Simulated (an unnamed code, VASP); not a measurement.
# SnSe2: VASP beside the unnamed code, part 2 of 2

One calculation is typed for both programs; each brings its own data sets. How far apart do they land? Of the first pair: The structure shown is the start of the unnamed-code relaxation below; VASP solves that cell, so the two are compared at the walk's first step.

VASP 6.6.1 and the unnamed code.

So far: The starting structure; the unnamed code: relaxation, r2SCAN with D3(BJ); VASP: single point, r2SCAN with D3(BJ), start cell, pair 1.

## Step 3: VASP: single point, r2SCAN with D3(BJ), start cell, pair 1 (continued)

Level of this step: r2SCAN with D3(BJ); plane waves and PAW (Se, Sn_d) (VASP).

Numbers of over 12 decimals in the logs are rounded to 6 here.

OUTCAR, selected parts (step 3):

```text
ion  position               nearest neighbor table
   1  0.333  0.667  0.000-   3 2.70   3 2.70   3 2.70
   2  0.667  0.333  0.518-   3 2.70   3 2.70   3 2.70
   3  0.000  0.000  0.259-   1 2.70   2 2.70   1 2.70   2 2.70   1 2.70   2 2.70

  LATTYP: Found a hexagonal cell.
 ALAT       =     3.7800000000
 C/A-ratio  =     1.6243386243

 Subroutine GETGRP returns: Found 12 space group operations
 (whereof  6 operations were pure point group operations)

The static configuration has the point symmetry C_3v.
 The point group associated with its full space group is D_3d.

 Found     35 irreducible k-points:

   k-points           NKPTS =     35   k-points in BZ     NKDIM =     35   number of bands    NBANDS=     19

   dimension x,y,z NGX =    28 NGY =   28 NGZ =   42
   dimension x,y,z NGXF=    56 NGYF=   56 NGZF=   84

   ENCUT  =  440.0 eV  32.34 Ry    5.69 a.u.   6.47  6.47 10.50*2*pi/ulx,y,z

   NELECT =      26.0000    total number of electrons

 k-points in reciprocal lattice and weights: Automatic mesh
   0.00000000  0.00000000  0.00000000       0.004
   0.12500000  0.00000000  0.00000000       0.023
   0.25000000  0.00000000  0.00000000       0.023
   0.37500000 -0.00000000  0.00000000       0.023
   0.50000000  0.00000000  0.00000000       0.012
   0.12500000  0.12500000  0.00000000       0.023
   0.25000000  0.12500000  0.00000000       0.047
   0.37500000  0.12500000  0.00000000       0.047
   0.25000000  0.25000000  0.00000000       0.023
[...]
0.25000000  0.25000000  0.50000000       0.023
   0.37500000  0.25000000  0.50000000       0.023

 average (electrostatic) potential at core
       1 -57.6503       2 -57.6503       3-108.2199

 E-fermi :   4.5664

 k-point     1 :       0.0000    0.0000    0.0000
  band No.  band energies     occupation
    ...
      9       3.5280      2.00000
     10       3.5280      2.00000
     11       3.7761      2.00000
     12       3.7761      2.00000
     13       3.9353      2.00000
     14       5.6239      0.00000
     15       7.7666      0.00000
     16       9.2316      0.00000
     17       9.2316      0.00000
     18      12.7355      0.00000
    ...

 k-point     2 :       0.1250    0.0000    0.0000
  band No.  band energies     occupation
    ...
      9       2.0589      2.00000
     10       2.9377      2.00000
     11       2.9829      2.00000
     12       4.0177      2.00000
     13       4.0212      2.00000
     14       6.5703      0.00000
     15       8.3700      0.00000
     16       9.0538      0.00000
     17       9.5009      0.00000
     18      12.3243      0.00000
    ...

 k-point     3 :       0.2500    0.0000    0.0000
  band No.  band energies     occupation
    ...
      9       0.4358      2.00000
     10       1.6737      2.00000
     11       2.2032      2.00000
     12       3.7801      2.00000
     13       4.0039      2.00000
     14       6.3981      0.00000
     15       8.5534      0.00000
     16       9.8428      0.00000
     17      10.1960      0.00000
     18      11.0718      0.00000
    ...

 Edisp (eV)   -0.51710

  Total       0.93403     0.93403     0.26572    -0.00000     0.00000     0.00000
  in kB      19.69643    19.69643     5.60334    -0.00000     0.00000     0.00000
  external pressure =       15.00 kB  Pullay stress =        0.00 kB

  energy-cutoff  :      440.00
  volume of cell :       75.98
      direct lattice vectors                 reciprocal lattice vectors
     3.780000000  0.000000000  0.000000000     0.264550265  0.152738168  0.000000000
    -1.890000000  3.273576000  0.000000000     0.000000000  0.305476335  0.000000000
     0.000000000  0.000000000  6.140000000     0.000000000  0.000000000  0.162866450

 POSITION                                       TOTAL-FORCE (eV/Angst)
 -----------------------------------------------------------------------------------
     -0.00000      2.18238      0.00000         0.000000      0.000000      0.057740
      1.89000      1.09119      3.18000        -0.000000      0.000000     -0.057740
      0.00000      0.00000      1.59000         0.000000      0.000000      0.000000
 -----------------------------------------------------------------------------------
    total drift:                               -0.000000     -0.000000     -0.000557

  FREE ENERGIE OF THE ION-ELECTRON SYSTEM (eV)
  ---------------------------------------------------
  free  energy   TOTEN  =       -55.1052393210 eV

  energy  without entropy=      -55.1052393210  energy(sigma->0) =      -55.10523932

 total charge
# of ion       s       p       d       tot
------------------------------------------
    1        1.482   2.366   0.030   3.878
    2        1.482   2.366   0.030   3.878
    3        1.019   1.067  10.112  12.198
--------------------------------------------------
tot          3.983   5.799  10.172  19.954

[... 3 further parts left out ...]
```

The run ends at a pressure of 1.50 GPa, with forces up to 0.058 eV/Å.

## Step 4: Comparison

Known differences besides the potentials themselves: VASP keeps PBE cores, the unnamed code makes them for the functional; fixed occupations in the unnamed code, narrow Gaussian smearing in VASP; the data sets hold 46 valence electrons in the unnamed code (on its default PAW (the set named soft_2) files) and 26 in VASP; the cutoff is 500 eV in the unnamed code and 440 eV in VASP. Total energies have different zeros and are not compared.

Forces (eV/Å; atoms numbered as in POSCAR):

```csv
atom,"unnamed code x, y, z","VASP x, y, z"
Se1,"0.000, 0.000, 0.071","0.000, 0.000, 0.058"
Se2,"0.000, 0.000, -0.071","0.000, 0.000, -0.058"
Sn3,"0.000, 0.000, 0.000","0.000, 0.000, 0.000"
```

The forces differ by 6.4 meV/Å r.m.s., which is 23.6 % of the r.m.s. force of 0.027 eV/Å (both taken over all components).

## Step 5: unnamed code: relaxation, r2SCAN with D3(BJ)

This run makes the geometry at which the two programs are then compared. The cell compared in this pair holds 77.77 Å³, against 75.98 Å³ for the pair before.

The structure compared here is the end of the unnamed-code relaxation.

This is the run of step 2 again, met here at its other cell.

## Step 6: VASP: single point, r2SCAN with D3(BJ), cell relaxed in part, pair 2

The same cell, functional and mesh now go to VASP, with its own data sets.

Input file INCAR:

```
SYSTEM = SnSe2
PREC = Accurate
ENCUT = 550
EDIFF = 1E-06
NELM = 120
ISMEAR = 0
SIGMA = 0.01
LREAL = .FALSE.
ALGO = Normal
METAGGA = R2SCAN
IVDW = 12
VDW_S6 = 1
VDW_S8 = 0.78981345
VDW_A1 = 0.49484001
VDW_A2 = 5.73083694
LASPH = .TRUE.
NBANDS = 19
LORBIT = 11
LWAVE = .FALSE.
LCHARG = .FALSE.
ISIF = 2
GGA_COMPAT = .FALSE.
EFERMI = MIDGAP
LMIXTAU = .TRUE.
KPAR = 2
```

Input file POSCAR:

```
SnSe2
1.0
    3.7800000000      0.0000000000      0.0000000000
   -1.8900000000      3.2735760263      0.0000000000
    0.0000000000      0.0000000000      6.2846159258
Se Sn
2 1
Direct
    0.3333333333      0.6666666667      0.0063362646
    0.6666666667      0.3333333333      0.5115790448
    0.0000000000      0.0000000000      0.2589576547
```

Input file KPOINTS:

```
Automatic mesh
0
Gamma
8 8 4
0 0 0
```

The projector-augmented-wave data sets are Se and Sn_d (PBE family, release 64).

The run is started by

```
> mpirun -np 2 vasp_std
```

What it wrote:

```text
[banner, memory and clock lines left out]
running    2 mpi-ranks, on    1 nodes
[...]
[... a notice as in an earlier step ...]

 LDA part: xc-table for (None), standard interpolation
 POSCAR, INCAR and KPOINTS ok, starting setup
[...]
entering main loop
       N       E                     dE             d eps       ncg     rms          rms(c)
DAV:   1     0.169710576902E+03    0.16971E+03   -0.13209E+04  1351   0.170E+03
DAV:   2    -0.339409560940E+02   -0.20365E+03   -0.19756E+03  1406   0.411E+02
DAV:   3    -0.582197100587E+02   -0.24279E+02   -0.23723E+02  1674   0.124E+02
DAV:   4    -0.590216302613E+02   -0.80192E+00   -0.80044E+00  1577   0.232E+01
[...]
DAV:  19    -0.546080303100E+02   -0.41704E-04   -0.68677E-05  1339   0.792E-02    0.120E-02
DAV:  20    -0.546080290944E+02    0.12156E-05   -0.56602E-06  1527   0.167E-02    0.147E-02
DAV:  21    -0.546080281149E+02    0.97950E-06   -0.15331E-06   753   0.126E-02
   1 F= -.55112396E+02 E0= -.55112396E+02  d E =0.000000E+00
```

Hardware: 2 MPI ranks of Intel Xeon Platinum 8488C (Sapphire Rapids), shared host.

Parts of OUTCAR (step 6):

```text
 Edisp (eV)   -0.50437

  Total       0.81712     0.81712     0.04260     0.00000    -0.00000     0.00000
  in kB      16.83463    16.83463     0.87775     0.00000    -0.00000     0.00000
  external pressure =       11.52 kB  Pullay stress =        0.00 kB

 POSITION                                       TOTAL-FORCE (eV/Angst)
 -----------------------------------------------------------------------------------
     -0.00000      2.18238      0.03982         0.000000      0.000000     -0.017718
      1.89000      1.09119      3.21508        -0.000000      0.000000      0.017718
      0.00000      0.00000      1.62745         0.000000      0.000000      0.000000
 -----------------------------------------------------------------------------------
    total drift:                                0.000000      0.000000      0.000317

  FREE ENERGIE OF THE ION-ELECTRON SYSTEM (eV)
  ---------------------------------------------------
  free  energy   TOTEN  =       -55.1123957159 eV

  energy  without entropy=      -55.1123957159  energy(sigma->0) =      -55.11239572

[... 1 part as in an earlier step ...]

[... 2 further parts left out ...]
[key lines of the parts left out:]
E-fermi :   4.2923
```

The run ends at a pressure of 1.15 GPa, with forces up to 0.018 eV/Å.

## Step 7: Side by side

What differs besides the data sets and the points named for the pairs above, as far as they apply: the data sets hold 46 valence electrons in the unnamed code (on its default PAW (the set named soft_2) files) and 26 in VASP; the cutoff is 500 eV in the unnamed code and 550 eV in VASP; the unnamed code's pressure holds a Pulay correction, VASP's none. Total energies have different zeros and are not compared.

The two programs side by side:

```csv
quantity,unnamed code,VASP,difference
pressure (GPa),1.10,1.15,-0.06
gap on the k mesh (eV),0.966,0.970,-0.004
```

The largest component of a force difference here is 14 meV/Å. A gap on the mesh is an upper bound, since the band edges may lie between its points.

## Step 8: Summary of results

- r.m.s. force difference (single point, r2SCAN with D3(BJ), start cell, pair 1): 6.4 meV/Å
- difference in gap on the k mesh (single point, r2SCAN with D3(BJ), cell relaxed in part, pair 2): -0.0038 eV
- r.m.s. force difference (single point, r2SCAN with D3(BJ), cell relaxed in part, pair 2): 6.6 meV/Å

In words: The r.m.s. force difference is 6.6 meV/Å (single point, r2SCAN with D3(BJ), cell relaxed in part, pair 2), within the 12 meV/Å picked in this series as the mark of a large difference. The data sets hold unlike numbers of valence electrons (46 in the unnamed code and 26 in VASP), so part of the differences may come from the potentials. How closely two codes agree says nothing of how well the functional describes the real material.

[Lines on the potential files, build, host, timing and source positions are cut from VASP's logs without a mark.]

[Logs are printed without paths, hosts, clocks, repeated set-up lines and the standing remarks that a program may print on its own settings, such as how far it seeks lower states.]

[Hosts, paths, dates, database ids (printed as entryN), source tags and the programs' standing remarks are cut or masked in the printed files.]

[VASP runs that did not converge can be left out without a line of their own.]
